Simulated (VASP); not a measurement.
Output of a VASP run:

### OUTCAR
```
 ion  position               nearest neighbor table
   1  0.000  0.000  0.000-   3 2.04   6 2.04   5 2.07   4 2.07   4 2.07   5 2.07
   2  0.500  0.500  0.500-   4 2.04   5 2.04   3 2.07   6 2.07   3 2.07   6 2.07
   3  0.303  0.303  0.000-   1 2.04   2 2.07   2 2.07
   4  0.803  0.197  0.500-   2 2.04   1 2.07   1 2.07
   5  0.197  0.803  0.500-   2 2.04   1 2.07   1 2.07
   6  0.697  0.697  0.000-   1 2.04   2 2.07   2 2.07
  LATTYP: Found a simple tetragonal cell.
 ALAT       =     4.7595136560
 C/A-ratio  =     0.6680991769
 Subroutine PRICEL returns:
 Original cell was already a primitive cell.
 Subroutine GETGRP returns: Found 16 space group operations
The static configuration has the point symmetry D_2h.
 The point group associated with its full space group is D_4h.
The dynamic configuration has the point symmetry D_2h.
 Subroutine INISYM returns: Found 16 space group operations
 Subroutine IBZKPT returns following result:
 Found     24 irreducible k-points:

 Following reciprocal coordinates:
            Coordinates               Weight
  0.000000  0.000000  0.000000      1.000000
  0.250000  0.000000  0.000000      4.000000
  0.500000  0.000000  0.000000      2.000000
  0.250000  0.250000  0.000000      4.000000
  0.500000  0.250000  0.000000      4.000000
  0.500000  0.500000  0.000000      1.000000
  0.000000  0.000000  0.166667      2.000000
  0.250000  0.000000  0.166667      8.000000
  0.500000  0.000000  0.166667      4.000000
  0.250000  0.250000  0.166667      8.000000
  0.500000  0.250000  0.166667      8.000000
  0.500000  0.500000  0.166667      2.000000
  0.000000  0.000000  0.333333      2.000000
  0.250000  0.000000  0.333333      8.000000
  0.500000  0.000000  0.333333      4.000000
  0.250000  0.250000  0.333333      8.000000
  0.500000  0.250000  0.333333      8.000000
  0.500000  0.500000  0.333333      2.000000
  0.000000  0.000000  0.500000      1.000000
  0.250000  0.000000  0.500000      4.000000
  0.500000  0.000000  0.500000      2.000000
  0.250000  0.250000  0.500000      4.000000
  0.500000  0.250000  0.500000      4.000000
  0.500000  0.500000  0.500000      1.000000
   k-points           NKPTS =     24   k-points in BZ     NKDIM =     24   number of bands    NBANDS=     31
   number of dos      NEDOS =    301   number of ions     NIONS =      6
   total plane-waves  NPLWV =  31104
   dimension x,y,z NGX =    36 NGY =   36 NGZ =   24
   dimension x,y,z NGXF=    72 NGYF=   72 NGZF=   48
   ions per type =               2   4
   PREC   = accura    normal or accurate (medium, high low for compatibility)
   ISTART =      0    job   : 0-new  1-cont  2-samecut
   ICHARG =      2    charge: 1-file 2-atom 10-const
   ISPIN  =      1    spin polarized calculation?
   LNONCOLLINEAR =      F non collinear calculations
   LSORBIT =      F    spin-orbit coupling
   INIWAV =      1    electr: 0-lowe 1-rand  2-diag
   ENCUT  =  520.0 eV  38.22 Ry    6.18 a.u.   8.85  8.85  5.91*2*pi/ulx,y,z
   NELM   =    100;   NELMIN=  2; NELMDL= -5     # of ELM steps
   EDIFF  = 0.1E-05   stopping-criterion for ELM
   LREAL  =      F    real-space projection
   NLSPLINE    = F    spline interpolate recip. space projectors
   LMAXMIX     =    4 max onsite mixed and CHGCAR
   VOSKOWN=      0    Vosko Wilk Nusair interpolation
   EDIFFG = -.2E-01   stopping-criterion for IOM
   NSW    =     60    number of steps for IOM
   NBLOCK =      1;   KBLOCK =     60    inner block; outer block
   IBRION =      2    ionic relax: 0-MD 1-quasi-New 2-CG
   NFREE  =      1    steps in history (QN), initial steepest desc. (CG)
   ISIF   =      3    stress and relaxation
   ISYM   =      2    0-nonsym 1-usesym 2-fastsym
   TEIN   =    0.0    initial temperature
   TEBEG  =    0.0;   TEEND  =   0.0 temperature during run
   SMASS  =  -3.00    Nose mass-parameter (am)
   PSTRESS=    0.0 pullay stress
   NELECT =      52.0000    total number of electrons
   EFERMI =   0.00;   METHOD = LEGACY
   ISMEAR =     0;   SIGMA  =   0.05  broadening in eV -4-tet -1-fermi 0-gaus
...
```

### OSZICAR
```
       N       E                     dE             d eps       ncg     rms          rms(c)
DAV:   1     0.593063474337E+03    0.59306E+03   -0.27659E+04  1503   0.228E+03
DAV:   2     0.394149649683E+02   -0.55365E+03   -0.52998E+03  1659   0.535E+02
DAV:   3    -0.247265326014E+02   -0.64141E+02   -0.63761E+02  1740   0.192E+02
DAV:   4    -0.260640538315E+02   -0.13375E+01   -0.13367E+01  1649   0.301E+01
DAV:   5    -0.260767296788E+02   -0.12676E-01   -0.12675E-01  1776   0.284E+00    0.141E+01
DAV:   6    -0.231469949329E+02    0.29297E+01   -0.89031E+00  2340   0.483E+01    0.841E+00
DAV:   7    -0.232711780130E+02   -0.12418E+00   -0.23372E+00  1516   0.109E+01    0.530E+00
DAV:   8    -0.233007973158E+02   -0.29619E-01   -0.77613E-01  2330   0.186E+01    0.200E+00
DAV:   9    -0.232291491905E+02    0.71648E-01   -0.26923E-01  2549   0.160E+01    0.212E-01
DAV:  10    -0.232347047516E+02   -0.55556E-02   -0.60703E-02  2078   0.257E+00    0.258E-01
DAV:  11    -0.232340161155E+02    0.68864E-03   -0.48446E-03  2215   0.146E+00    0.861E-02
DAV:  12    -0.232341487530E+02   -0.13264E-03   -0.15608E-03  1572   0.289E-01    0.345E-02
DAV:  13    -0.232341249607E+02    0.23792E-04   -0.70741E-05  2071   0.148E-01    0.817E-03
DAV:  14    -0.232341250974E+02   -0.13676E-06   -0.11810E-05  1781   0.119E-01    0.666E-03
DAV:  15    -0.232341247161E+02    0.38131E-06   -0.79420E-06  1758   0.527E-02
   1 F= -.24053783E+02 E0= -.24053783E+02  d E =-.240538E+02
       N       E                     dE             d eps       ncg     rms          rms(c)
DAV:   1    -0.232352226078E+02   -0.10975E-02   -0.11833E-01  1488   0.284E+00    0.183E-01
DAV:   2    -0.232352167107E+02    0.58970E-05   -0.61275E-03  1684   0.633E-01    0.600E-02
DAV:   3    -0.232351676929E+02    0.49018E-04   -0.57137E-05  1941   0.270E-01    0.352E-02
DAV:   4    -0.232351514299E+02    0.16263E-04   -0.57569E-05  2294   0.128E-01    0.881E-03
DAV:   5    -0.232351519548E+02   -0.52494E-06   -0.17129E-05  1821   0.586E-02    0.328E-03
DAV:   6    -0.232351519678E+02   -0.13009E-07   -0.75364E-07   814   0.213E-02
   2 F= -.24054053E+02 E0= -.24054053E+02  d E =-.270413E-03
       N       E                     dE             d eps       ncg     rms          rms(c)
DAV:   1    -0.232364352865E+02   -0.12833E-02   -0.21073E-01  1488   0.379E+00    0.242E-01
DAV:   2    -0.232364312710E+02    0.40155E-05   -0.10842E-02  1670   0.852E-01    0.798E-02
DAV:   3    -0.232363437663E+02    0.87505E-04   -0.10223E-04  1927   0.357E-01    0.466E-02
DAV:   4    -0.232363152900E+02    0.28476E-04   -0.10330E-04  2308   0.170E-01    0.116E-02
DAV:   5    -0.232363163738E+02   -0.10838E-05   -0.30369E-05  1793   0.779E-02    0.443E-03
DAV:   6    -0.232363163931E+02   -0.19289E-07   -0.13500E-06   795   0.288E-02
   3 F= -.24054210E+02 E0= -.24054210E+02  d E =-.427232E-03
```

OUTCAR:
```
------------------------ aborting loop because EDIFF is reached ----------------------------------------
  Edisp (eV):   -0.81789
  FORCE on cell =-STRESS in cart. coord.  units (eV):
  Direction    XX          YY          ZZ          XY          YZ          ZX
  --------------------------------------------------------------------------------------
  Total      -0.04721    -0.04721    -0.06180     0.00000     0.00000     0.00000
  in kB      -1.04802    -1.04802    -1.37179     0.00000     0.00000     0.00000
  external pressure =       -1.16 kB  Pullay stress =        0.00 kB
  volume of cell :       72.18
      direct lattice vectors                 reciprocal lattice vectors
     4.764146560 -0.000000000  0.000000000     0.209901183  0.000000000  0.000000000
     0.000000000  4.764146560  0.000000000     0.000000000  0.209901183  0.000000000
     0.000000000  0.000000000  3.179965831     0.000000000  0.000000000  0.314468788
 POSITION                                       TOTAL-FORCE (eV/Angst)
 -----------------------------------------------------------------------------------
      0.00000     -0.00000      0.00000         0.000000     -0.000000      0.000000
      2.38207      2.38207      1.58998         0.000000     -0.000000      0.000000
      1.44569      1.44569      0.00000         0.005784      0.005784      0.000000
      3.82776      0.93638      1.58998         0.005784     -0.005784     -0.000000
      0.93638      3.82776      1.58998        -0.005784      0.005784      0.000000
      3.31846      3.31846      0.00000        -0.005784     -0.005784     -0.000000
 -----------------------------------------------------------------------------------
    total drift:                                0.000000      0.000000     -0.000000
  FREE ENERGIE OF THE ION-ELECTRON SYSTEM (eV)
  ---------------------------------------------------
  free  energy   TOTEN  =       -24.0542100770 eV

  energy  without entropy=      -24.0542100770  energy(sigma->0) =      -24.05421008

 reached required accuracy - stopping structural energy minimisation
```
(Selected blocks of OUTCAR.)

**POSCAR**
```
ZnF2
1
    4.7595136560     0.0000000000     0.0000000000
   -0.0000000000     4.7595136560     0.0000000000
    0.0000000000     0.0000000000     3.1798271558
Zn F
2 4
Direct
  1.0000000000   0.0000000000   0.0000000000
  0.5000000000   0.5000000000   0.5000000000
  0.3027900359   0.3027900359   0.0000000000
  0.8027900359   0.1972099641   0.5000000000
  0.1972099641   0.8027900359   0.5000000000
  0.6972099641   0.6972099641   0.0000000000
```

Question: Reconstruct the remaining input files.

Answer: This is not unique; one that fits is the input of the run itself, PBE GGA with D4 dispersion, plane waves, VASP's PBE PAW potentials (set 64).

### INCAR
```
LMAXMIX  =  4   ! l cut-off of mixed one-centre charges
IVDW  =  13   ! D4
LWAVE  =  .FALSE.
SIGMA  =  0.05   ! width (eV)
LCHARG  =  .FALSE.
NSW  =  60
EDIFF  =  1E-6   ! SCF stop (eV)
LASPH  =  .TRUE.
PREC  =  Accurate
ALGO  =  Normal   ! blocked Davidson
LREAL  =  .FALSE.   ! projection in real space or not
SYSTEM  =  ZnF2
EDIFFG  =  -0.02   ! ionic stop
ENCUT  =  520
GGA  =  PE
ISMEAR  =  0
IBRION  =  2   ! conjugate gradients
ISIF  =  3   ! ions, shape and volume
NELM  =  100
```

KPOINTS:
```
Automatic mesh
0
Gamma
4 4 6
0 0 0
```

POTCAR, in this order: Zn F (PBE.64 set). Program: vasp_std.

The compound is ZnF2 in the rutile structure. This run relaxes it. Symmetry was kept, so distortions that lower it aren't found. The start is the result of an earlier pass.
